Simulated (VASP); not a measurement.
Method: PBEsol GGA, VASP's PBE PAW potentials (set 64) (plane waves; VASP).

VASP input:

POSCAR:
```
CsSnBr3
1
    5.7815118209     0.0000000000     0.0000000000
    0.0000000000     5.7815118209     0.0000000000
    0.0000000000     0.0000000000     5.7815118209
Cs Sn Br
1 1 3
Direct
  0.0000000000   0.0000000000   0.0000000000
  0.5000000000   0.5000000000   0.5000000000
  0.5000000000   0.0000000000   0.5000000000
  0.0000000000   0.5000000000   0.5000000000
  0.5000000000   0.5000000000   0.0000000000
```

### INCAR
```
ALGO = Normal
CSHIFT = 0.1
EDIFF = 1E-7
ENCUT = 400
GGA = PS
ISMEAR = 0
LASPH = T
LCHARG = F
LMAXMIX = 4
LOPTICS = T
LREAL = F
LWAVE = F
NBANDS = 78
NEDOS = 1001
NELM = 100
PREC = Accurate
SIGMA = 0.01
SYSTEM = CsSnBr3
```

### KPOINTS
```
K-points
0
gamma
7 7 7
```

POTCAR, in this order: Cs_sv Sn_d Br (PBE.64 set). Program: vasp_std.

Output

File OSZICAR:
```
       N       E                     dE             d eps       ncg     rms          rms(c)
DAV:   1     0.346940966996E+03    0.34694E+03   -0.13249E+04  3292   0.454E+02
DAV:   2     0.381488090644E+02   -0.30879E+03   -0.27405E+03  3424   0.171E+02
DAV:   3    -0.153872288002E+02   -0.53536E+02   -0.52123E+02  3650   0.596E+01
DAV:   4    -0.171929850093E+02   -0.18058E+01   -0.18025E+01  3746   0.120E+01
DAV:   5    -0.172187344105E+02   -0.25749E-01   -0.25747E-01  4000   0.143E+00    0.570E+00
DAV:   6    -0.168444566582E+02    0.37428E+00   -0.16366E-01  4586   0.172E+00    0.309E+00
DAV:   7    -0.168167089479E+02    0.27748E-01   -0.14504E-01  4344   0.914E-01    0.104E+00
DAV:   8    -0.168207664384E+02   -0.40575E-02   -0.22849E-02  3808   0.542E-01    0.186E-01
DAV:   9    -0.168198243079E+02    0.94213E-03   -0.16713E-03  4200   0.187E-01    0.862E-02
DAV:  10    -0.168201640509E+02   -0.33974E-03   -0.70544E-04  3496   0.801E-02    0.446E-02
DAV:  11    -0.168201532382E+02    0.10813E-04   -0.58212E-05  3840   0.266E-02    0.952E-03
DAV:  12    -0.168201547204E+02   -0.14821E-05   -0.91070E-06  3512   0.666E-03    0.521E-03
DAV:  13    -0.168201548311E+02   -0.11078E-06   -0.40123E-07  3896   0.180E-03    0.317E-03
DAV:  14    -0.168201549434E+02   -0.11223E-06   -0.94946E-08  3344   0.863E-04    0.930E-04
DAV:  15    -0.168201549145E+02    0.28892E-07   -0.76348E-09  2320   0.238E-04
   1 F= -.16820155E+02 E0= -.16820155E+02  d E =-.384249E-30
 imaginary and real dielectric function
```

File OUTCAR:
```
------------------------ aborting loop because EDIFF is reached ----------------------------------------
  FORCE on cell =-STRESS in cart. coord.  units (eV):
  Direction    XX          YY          ZZ          XY          YZ          ZX
  --------------------------------------------------------------------------------------
  Total       -0.3434304     -0.3434304     -0.3434304      0.0000000      0.0000000      0.0000000
  in kB       -2.8472463     -2.8472463     -2.8472463      0.0000000      0.0000000      0.0000000
  external PRESSURE =      -2.8472463 kB  Pullay stress =       0.0000000 kB
  volume of cell :      193.25
      direct lattice vectors                 reciprocal lattice vectors
     5.781511821  0.000000000  0.000000000     0.172965140  0.000000000  0.000000000
     0.000000000  5.781511821  0.000000000     0.000000000  0.172965140  0.000000000
     0.000000000  0.000000000  5.781511821     0.000000000  0.000000000  0.172965140
  FREE ENERGIE OF THE ION-ELECTRON SYSTEM (eV)
  ---------------------------------------------------
  free  energy   TOTEN  =       -16.8201549145 eV

  energy  without entropy=      -16.8201549145  energy(sigma->0) =      -16.82015491

 plasma frequency squared (from intraband transitions) (eV^2)
  --------------------------------------------------------------------------------------
       0.000       0.000      -0.000
      -0.000       0.000      -0.000
      -0.000       0.000       0.000

 plasma frequency squared (from interband transitions, int dw w eps(2)(w)) (eV^2)
  --------------------------------------------------------------------------------------
     243.239       0.000      -0.000       0.000      -0.000      -0.000
      -0.000      -0.000     243.239       0.000      -0.000       0.000
      -0.000       0.000      -0.000      -0.000     243.239       0.000
```
(Selected blocks of OUTCAR.)

The dielectric response may not be converged in the k-mesh; for small gaps it tends to come out too large.

The structure comes from a computed database's CsSnBr3 entry (Pm-3m); how it stands against other phases isn't given here. It was relaxed first.
